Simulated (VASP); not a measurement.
Consider the following.

```
MnF2
1.0
    4.87306     0.00000     0.00000
    0.00000     4.87306     0.00000
    0.00000     0.00000     3.31043
Mn F
2 4
Direct
  0.49740   0.49804   0.50496
  0.00017   0.99466   0.99054
  0.69856   0.69742   0.99953
  0.30118   0.30891   0.99917
  0.80805   0.19198   0.49674
  0.19464   0.80899   0.50907
```

All values below come from LDA (Ceperley-Alder, Perdew-Zunger) + U (Dudarev), VASP's LDA PAW potentials (set 64) (plane waves; VASP). Settings: 400 eV cut-off, 3×3×5 Γ-centred mesh, Gaussian smearing of 0.050 eV, potentials Mn_pv F, U − J: Mn 3.90 eV.

At this cut-off the stress carries a Pulay error, which pulls relaxed volumes low. The run has a spin-polarised start. The values are for ferromagnetic order, although real MnF2 orders antiferromagnetically. Other spin orders were not tried in this run.

Q: Predict the cell moment, energy per atom (σ→0), pressure, largest force, band gap (on the k-mesh) with the smallest direct gap where there is one.

A: 
The band gap (on the k-mesh) comes out as 2.08 eV and the smallest direct gap (on the k-mesh) is 2.08 eV. The cell moment comes out as 10.00 μB and the energy per atom (σ→0) is -6.688 eV/atom. The pressure is -13.81 GPa and the largest force is 0.01644 Ry/bohr.

Q: Give the moment on each site (PAW-sphere projection).

A: 
```csv
site,moment (μB)
Mn1,4.66
Mn2,4.65
F3,0.06
F4,0.06
F5,0.06
F6,0.06
```

Total energies compare only between runs with the same potentials, cut-off and functional.

The structure comes from a computed database's MnF2 entry; how it stands against other phases isn't given here. The cell was not relaxed at this level, atoms are displaced from their ideal sites. The k-mesh is coarse (spacing up to 0.43 per Å, 2π included), so the numbers may not be converged in it.
